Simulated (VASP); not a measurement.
Method: PBEsol GGA, VASP's PBE PAW potentials (set 64) (plane waves; VASP).

VASP ran on this input.

POSCAR:
```
SnTe
1
    0.0000000000     3.0530839056     3.0530839056
    3.0530839056    -0.0000000000     3.0530839056
    3.0530839056     3.0530839056     0.0000000000
Sn Te
1 1
Direct
  0.0000000000   0.0000000000   0.0000000000
  0.5000000000   0.5000000000   0.5000000000
```

**KPOINTS**
```
Automatic mesh
0
Gamma
8 8 8
0 0 0
```

**INCAR**
```
SYSTEM  =  SnTe
PREC  =  Accurate; ENCUT  =  500; LREAL  =  .FALSE.
LASPH  =  .TRUE.
EDIFF  =  1E-6; NELM  =  100; ALGO  =  Normal
LMAXMIX  =  4
ISMEAR  =  0; SIGMA  =  0.05
GGA  =  PS
IBRION  =  2; NSW  =  40; ISIF  =  3
EDIFFG  =  -0.02; PSTRESS  =  50
LWAVE  =  .FALSE.; LCHARG  =  .FALSE.
```

POTCAR, in this order: Sn_d Te (PBE.64 set). Program: vasp_std.

Unless said otherwise, spin-orbit coupling is left out, though it shifts the bands of the heavy elements here.

Problem. Predict the energy per atom (σ→0) and band gap (on the k-mesh).

Solution. 
```json
{
 "energy per atom (σ→0)": "-4.129 eV/atom",
 "band gap (on the k-mesh)": "0.30 eV"
}
```

### OSZICAR
```
...
DAV:   5    -0.829862643160E+01   -0.10505E-01   -0.10504E-01  1152   0.329E+00    0.620E+00
DAV:   6    -0.826245511368E+01    0.36171E-01   -0.74659E-02  1134   0.278E+00    0.385E+00
DAV:   7    -0.825952123005E+01    0.29339E-02   -0.39309E-02  1052   0.166E+00    0.433E-01
DAV:   8    -0.825847682067E+01    0.10444E-02   -0.73331E-03   992   0.913E-01    0.177E-01
DAV:   9    -0.825854744963E+01   -0.70629E-04   -0.43153E-04   998   0.228E-01    0.745E-02
DAV:  10    -0.825853488001E+01    0.12570E-04   -0.48308E-05  1066   0.870E-02    0.317E-02
DAV:  11    -0.825853421662E+01    0.66339E-06   -0.83942E-06   998   0.326E-02
   1 F= -.64822779E+01 E0= -.64822778E+01  d E =-.648228E+01
```

The structure was generated: SnTe was put into the rock salt type (Fm-3m), which need not be its known phase. It was relaxed first under an external pressure of 5 GPa. With PSTRESS set, F and E0 in the last line of OSZICAR include the pressure–volume term; the energy per atom doesn't. The gap is the smallest one at the points of the 8×8×8 mesh, found at L. SnTe's bands can be inverted there, and without spin-orbit coupling the gap may then close between mesh points, so it doesn't show that the compressed crystal is a semiconductor.
